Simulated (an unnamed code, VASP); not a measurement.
## KBe2 in VASP and in the unnamed code

INCAR

```
ALGO = Normal
EDIFF = 1E-6
EDIFFG = -0.04
ENCUT = 600
GGA = PE
IBRION = 2
ISIF = 3
ISMEAR = 0
LASPH = T
LCHARG = F
LREAL = F
LWAVE = F
NELM = 60
NSW = 90
PREC = Accurate
SIGMA = 0.1
```

Contents of KPOINTS:

```
k-points
0
Gamma
  6 6 6
```

Contents of POSCAR:

```
KBe2
1.0
    0.0000000000      2.9379475623      2.9379475623
    2.9379475623      0.0000000000      2.9379475623
    2.9379475623      2.9379475623      0.0000000000
K Be
1 2
Direct
    0.0000000000      0.0000000000      0.0000000000
    0.2500000000      0.2500000000      0.2500000000
    0.7500000000      0.7500000000      0.7500000000
```

Input for the unnamed code:

```yaml
crystal:
  lattice:
    - [0.0, 2.9379475623, 2.9379475623]
    - [2.9379475623, 0.0, 2.9379475623]
    - [2.9379475623, 2.9379475623, 0.0]
  atoms:
    - { symbol: K, position: [0.0, 0.0, 0.0] }
    - { symbol: Be, position: [0.25, 0.25, 0.25] }
    - { symbol: Be, position: [0.75, 0.75, 0.75] }
basis:
  ecutwfc: 420
kpoints:
  mp_grid: { grid: [6, 6, 6] }
hamiltonian:
  xc: pbe
scf:
  occupations: { method: gaussian, width: 0.1 }
  lower_state_search: "off"
output:
  forces: true
  stress: true
  eigenvalues: true
relax:
  adjacent_minimum: "off"
  f_tol: 0.04
  max_steps: 70
  cell: { stress_tol: 0.4 }
```

Alike in both runs: task relaxation of cell and atoms; functional PBE; k mesh 6 × 6 × 6; occupations gaussian, width 0.1 eV; no spin polarisation.

```csv
,VASP,unnamed code
version,VASP 6.6.1,unnamed code
potentials or method,"VASP PAW PBE potentials, release 64 (K_sv, Be)","scalar-relativistic, plane waves, PAW"
plane-wave cutoff (eV),600,420
valence electrons in the cell,13,13
```

```csv
,VASP,unnamed code,unnamed code less VASP
"gap on the k mesh at the Fermi level, each at its own relaxed structure (eV)",none,none,-
relaxed volume (Å³/atom),32.05,31.56,-0.490
relaxed cell length with the largest relative difference (Å),5.142,5.116,-0.0263
energy change over the relaxation (meV/atom),-613,-607,+6.3
```

A gap of «none» marks a metal or a gap that the smearing closes.

Caveats: the volume moved by over 15 % (VASP).

How long it took:

- unnamed code: 8.2 s of wall time on 1 thread of an Arm Neoverse V1, started by `dft run input.yaml --threads 1 --pin off --max-ram 2560MiB --backend cpu --events-out ev --progress --plain --runs-dir out`.

Each time is that of a single run on a host shared with other jobs, which can slow it. The unnamed code's time covers its whole relaxation, of 9 steps. The unnamed code was a development build.
